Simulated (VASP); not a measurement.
Data:

```
AuCu3
1.0
    3.78015     0.00000     0.00000
    0.00000     3.78015     0.00000
    0.00000     0.00000    30.24120
Cu Au
12 4
Direct
  0.50000   0.50000   0.28377
  0.00000   0.50000   0.34289
  0.50000   0.00000   0.34289
  0.50000   0.50000   0.40565
  0.00000   0.50000   0.46872
  0.50000   0.00000   0.46872
  0.50000   0.50000   0.53137
  0.00000   0.50000   0.59435
  0.50000   0.00000   0.59435
  0.50000   0.50000   0.65729
  0.00000   0.50000   0.71753
  0.50000   0.00000   0.71753
  0.00000   0.00000   0.28029
  0.00000   0.00000   0.40598
  0.00000   0.00000   0.53178
  0.00000   0.00000   0.65692
```

The numbers are results of PBE GGA, VASP's PBE PAW potentials (set 64) (plane waves; VASP), not measurements. Settings: PREC = Normal, 400 eV cut-off, 7×7×1 Γ-centred mesh, first-order Methfessel-Paxton smearing of 0.10 eV, potentials Cu Au.

Unless said otherwise, spin-orbit coupling is left out, though it shifts the bands of the heavy elements here.

Q: Predict the energy per atom (σ→0), band gap (on the k-mesh) with the smallest direct gap where there is one.

A: 
```
Property                                                     Value
------------------------  ----------------------------------------
band gap (on the k-mesh)  none (metal, semimetal or under 0.01 eV)
energy per atom (σ→0)                               -3.507 eV/atom
```

Only differences to runs with the same potentials and settings are physical.

The cell is a thin slab with vacuum, built from Cu3Au (L1_2): (100) face.
